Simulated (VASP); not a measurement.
Energy against volume of VN (rock salt). Method: PW91 GGA, VASP's PBE PAW potentials (set 64) (plane waves; VASP). Run with 520 eV cut-off, 15×15×15 Γ-centred mesh, first-order Methfessel-Paxton smearing of 0.10 eV, potentials V_sv N.

| V (Å³/atom) | E (eV/atom) |
|---|---|
| 8.489 | -9.66604 |
| 8.752 | -9.67436 |
| 9.014 | -9.66715 |
| 9.277 | -9.64670 |

Question: Fit these four points and predict the energy of the run at 8.227 Å³/atom.

Answer: A cubic in V^(−2/3), the third-order Birch-Murnaghan form, passes through the four points with V0 = 8.75 Å³/atom and B0 = 315 GPa, and gives -9.6394 eV/atom there. The run gave -9.6395 eV/atom, -0.0 meV/atom from the fit; all five points give B0 = 315 GPa.

The compound is VN in the rock salt structure, which distorts at low temperature. It was relaxed first. The run is not spin-polarised, so no magnetic state was tried.
